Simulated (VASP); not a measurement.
The cell holds one TiSe₂ (1T layered) monolayer, with vacuum along c.

Given:

```
TiSe2
1.0
    3.56610     0.00000     0.00000
   -1.78305     3.08833     0.00000
    0.00000     0.00000    19.86334
Se Ti
2 1
Direct
  0.66667   0.33333   0.42375
  0.33333   0.66667   0.57625
  0.00000   0.00000   0.50000
```

Method: r2SCAN meta-GGA, VASP's PBE PAW potentials (set 64) (plane waves; VASP). Settings: 400 eV cut-off, 18×18×1 Γ-centred mesh, first-order Methfessel-Paxton smearing of 0.10 eV, potentials Se Ti_sv.

```yaml
energy_to_cut_it_from_the_bulk_per_area: 5.7 meV/Å²
work_function: 5.44 eV
band gap (on the k-mesh): none (metal, semimetal or under 0.01 eV)
```

The cell is a sheet with vacuum, built from TiSe2 (1T layered).
